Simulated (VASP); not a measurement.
Calculation: PBE GGA, VASP's PBE PAW potentials (set 64) (plane waves; VASP).

Input for VASP

### INCAR
```
! general
SYSTEM   =  AlRu
PREC     =  Accurate
ENCUT    =  300   ! plane-wave cut-off (eV)
LREAL    =  .False.
LASPH    =  .True.   ! aspherical one-centre terms

! electronic loop
EDIFF    =  1E-6   ! SCF stop (eV)
NELM     =  100
ALGO     =  Normal   ! blocked Davidson
LMAXMIX  =  4

! smearing
ISMEAR   =  1   ! Methfessel-Paxton
SIGMA    =  0.1   ! width (eV)

! functional
GGA      =  PE

! ions
ISIF     =  2   ! forces and stress, cell fixed

! output
LWAVE    =  .False.
LCHARG   =  .False.

! other
LDIPOL   =  .True.
IDIPOL   =  3
DIPOL    =  0.5 0.5 0.5
```

KPOINTS:
```
Automatic mesh
0
G
 10 10 1
0 0 0
```

POSCAR:
```
AlRu
1
    3.0426240000     0.0000000000     0.0000000000
    0.0000000000     3.0426240000     0.0000000000
    0.0000000000     0.0000000000    24.4650000000
Al Ru
4 4
Direct
  0.5000000000   0.5000000000   0.2861230000
  0.5000000000   0.5000000000   0.4083380000
  0.5000000000   0.5000000000   0.5305540000
  0.5000000000   0.5000000000   0.6527690000
  0.0000000000   0.0000000000   0.3472310000
  0.0000000000   0.0000000000   0.4694460000
  0.0000000000   0.0000000000   0.5916620000
  0.0000000000   0.0000000000   0.7138770000
```

POTCAR, in this order: Al Ru_pv (PBE.64 set). Program: vasp_std.

What VASP printed:

**OUTCAR**
```
 ion  position               nearest neighbor table
   1  0.500  0.500  0.286-   5 2.62   5 2.62   5 2.62   5 2.62   2 2.99
   2  0.500  0.500  0.408-   5 2.62   5 2.62   5 2.62   5 2.62   6 2.62   6 2.62   6 2.62   6 2.62
                             1 2.99   3 2.99
   3  0.500  0.500  0.531-   7 2.62   7 2.62   7 2.62   7 2.62   6 2.62   6 2.62   6 2.62   6 2.62
                             4 2.99   2 2.99
   4  0.500  0.500  0.653-   7 2.62   7 2.62   7 2.62   7 2.62   8 2.62   8 2.62   8 2.62   8 2.62
                             3 2.99
   5  0.000  0.000  0.347-   2 2.62   2 2.62   2 2.62   2 2.62   1 2.62   1 2.62   1 2.62   1 2.62
                             6 2.99
   6  0.000  0.000  0.469-   2 2.62   2 2.62   2 2.62   2 2.62   3 2.62   3 2.62   3 2.62   3 2.62
                             5 2.99   7 2.99
   7  0.000  0.000  0.592-   4 2.62   4 2.62   4 2.62   4 2.62   3 2.62   3 2.62   3 2.62   3 2.62
                             8 2.99   6 2.99
   8  0.000  0.000  0.714-   4 2.62   4 2.62   4 2.62   4 2.62   7 2.99
  LATTYP: Found a simple tetragonal cell.
 ALAT       =     3.0426240000
 C/A-ratio  =     8.0407569256
 Subroutine PRICEL returns:
 Original cell was already a primitive cell.
 Subroutine GETGRP returns: Found  8 space group operations
The static configuration has the point symmetry C_4v.
The dynamic configuration has the point symmetry C_4v.
 Subroutine INISYM returns: Found  8 space group operations
 Subroutine IBZKPT returns following result:
...
```

File OSZICAR:
```
       N       E                     dE             d eps       ncg     rms          rms(c)
DAV:   1     0.348031085226E+03    0.34803E+03   -0.31953E+04  2336   0.101E+03
DAV:   2    -0.417992297875E+02   -0.38983E+03   -0.37690E+03  1880   0.316E+02
DAV:   3    -0.585201332151E+02   -0.16721E+02   -0.16291E+02  2240   0.552E+01
DAV:   4    -0.589329460283E+02   -0.41281E+00   -0.41125E+00  2272   0.819E+00
DAV:   5    -0.589496279894E+02   -0.16682E-01   -0.16672E-01  2584   0.143E+00    0.216E+01
DAV:   6    -0.148247690047E+03   -0.89298E+02   -0.78331E+02  2928   0.927E+01    0.808E+02
DAV:   7    -0.152526304716E+03   -0.42786E+01   -0.10322E+02  2144   0.326E+01    0.894E+02
DAV:   8    -0.156194863132E+03   -0.36686E+01   -0.57838E+00  2312   0.591E+00    0.977E+02
DAV:   9    -0.582252452378E+02    0.97970E+02   -0.15017E+03  2680   0.630E+01    0.412E+01
DAV:  10    -0.555209385843E+02    0.27043E+01   -0.20834E+02  2120   0.501E+01    0.994E+00
DAV:  11    -0.566396979915E+02   -0.11188E+01   -0.23753E+01  2144   0.254E+01    0.118E+01
DAV:  12    -0.546570399707E+02    0.19827E+01   -0.17842E+01  2104   0.138E+01    0.480E+00
DAV:  13    -0.549704090722E+02   -0.31337E+00   -0.36389E+00  2200   0.819E+00    0.654E+00
DAV:  14    -0.545939697247E+02    0.37644E+00   -0.42925E+00  2112   0.531E+00    0.521E+00
DAV:  15    -0.545330741911E+02    0.60896E-01   -0.73724E-01  1920   0.324E+00    0.413E+00
DAV:  16    -0.543274219858E+02    0.20565E+00   -0.22190E-01  2120   0.240E+00    0.364E+00
DAV:  17    -0.542057941144E+02    0.12163E+00   -0.20509E-01  2240   0.205E+00    0.328E+00
DAV:  18    -0.540581054407E+02    0.14769E+00   -0.11936E-01  1960   0.178E+00    0.297E+00
DAV:  19    -0.539747656332E+02    0.83340E-01   -0.31230E-02  2192   0.801E-01    0.234E+00
DAV:  20    -0.538499719097E+02    0.12479E+00   -0.10816E-01  1936   0.129E+00    0.204E+00
DAV:  21    -0.537888187907E+02    0.61153E-01   -0.32900E-02  2048   0.693E-01    0.138E+00
DAV:  22    -0.537577027600E+02    0.31116E-01   -0.13666E-02  2040   0.534E-01    0.108E+00
DAV:  23    -0.537359046419E+02    0.21798E-01   -0.21655E-02  1912   0.431E-01    0.832E-01
DAV:  24    -0.537297220853E+02    0.61826E-02   -0.11730E-02  2200   0.351E-01    0.612E-01
DAV:  25    -0.537307304181E+02   -0.10083E-02   -0.15759E-03  2016   0.180E-01    0.620E-01
DAV:  26    -0.537295021430E+02    0.12283E-02   -0.43525E-03  2032   0.244E-01    0.579E-01
DAV:  27    -0.537298174057E+02   -0.31526E-03   -0.31931E-04  1976   0.734E-02    0.575E-01
DAV:  28    -0.537303240170E+02   -0.50661E-03   -0.41969E-04  2008   0.692E-02    0.579E-01
DAV:  29    -0.537304702456E+02   -0.14623E-03   -0.88170E-05  1920   0.373E-02    0.582E-01
DAV:  30    -0.537306311613E+02   -0.16092E-03   -0.38058E-05  1744   0.296E-02    0.588E-01
DAV:  31    -0.537306203228E+02    0.10839E-04   -0.56103E-05  2000   0.313E-02    0.588E-01
DAV:  32    -0.537306072729E+02    0.13050E-04   -0.12341E-04  1888   0.431E-02    0.591E-01
DAV:  33    -0.537306191010E+02   -0.11828E-04   -0.11546E-05  1848   0.136E-02    0.595E-01
DAV:  34    -0.537306129170E+02    0.61840E-05   -0.84332E-06  1664   0.106E-02    0.598E-01
DAV:  35    -0.537306175858E+02   -0.46688E-05   -0.16790E-06  1416   0.589E-03    0.602E-01
DAV:  36    -0.537306177674E+02   -0.18160E-06   -0.22529E-07  1168   0.189E-03
   1 F= -.53730618E+02 E0= -.53730103E+02  d E =-.154398E-02
```

**OUTCAR**
```
------------------------ aborting loop because EDIFF is reached ----------------------------------------
  FORCE on cell =-STRESS in cart. coord.  units (eV):
  Direction    XX          YY          ZZ          XY          YZ          ZX
  --------------------------------------------------------------------------------------
  Total       -7.0732720     -7.0732720     -5.6755013      0.0000000      0.0000000      0.0000000
  in kB      -50.0367566    -50.0367566    -40.1488411      0.0000000      0.0000000      0.0000000
  external PRESSURE =     -46.7407847 kB  Pullay stress =       0.0000000 kB
  volume of cell :      226.49
      direct lattice vectors                 reciprocal lattice vectors
     3.042624000  0.000000000  0.000000000     0.328663680  0.000000000  0.000000000
     0.000000000  3.042624000  0.000000000     0.000000000  0.328663680  0.000000000
     0.000000000  0.000000000 24.465000000     0.000000000  0.000000000  0.040874719
 POSITION                                       TOTAL-FORCE (eV/Angst)
 -----------------------------------------------------------------------------------
      1.52131      1.52131      7.00000         0.000000      0.000000      1.526366
      1.52131      1.52131      9.98999         0.000000      0.000000      0.086252
      1.52131      1.52131     12.98000        -0.000000      0.000000     -0.125545
      1.52131      1.52131     15.96999         0.000000      0.000000      0.332453
      0.00000      0.00000      8.49501         0.000000     -0.000000     -1.536764
      0.00000      0.00000     11.48500         0.000000      0.000000      0.245418
      0.00000      0.00000     14.47501         0.000000      0.000000      0.348984
      0.00000      0.00000     17.46500         0.000000      0.000000     -0.877164
 -----------------------------------------------------------------------------------
    total drift:                                0.000000      0.000000      0.002401
  FREE ENERGIE OF THE ION-ELECTRON SYSTEM (eV)
  ---------------------------------------------------
  free  energy   TOTEN  =       -53.7306177674 eV

  energy  without entropy=      -53.7290737824  energy(sigma->0) =      -53.73010311
```
(Selected blocks of OUTCAR.)

At this cut-off the stress carries a Pulay error, which pulls relaxed volumes low. The cell holds a wide vacuum, so values per volume refer to the whole cell.

The loop stopped because the energy change fell below EDIFF, but the charge residual rms(c) had stalled near 0.06 since step 24. The density is therefore not fully self-consistent, and the energy, forces and stress are less certain than their digits suggest.

The cell is an unrelaxed AlRu slab with vacuum, ending in Al on one side and Ru on the other, built from a generated B2 structure. It is not cubic B2 inside: like atoms lie 3.04 Å apart in the plane but 2.99 Å apart along z, and the stress and forces belong to this distorted geometry.
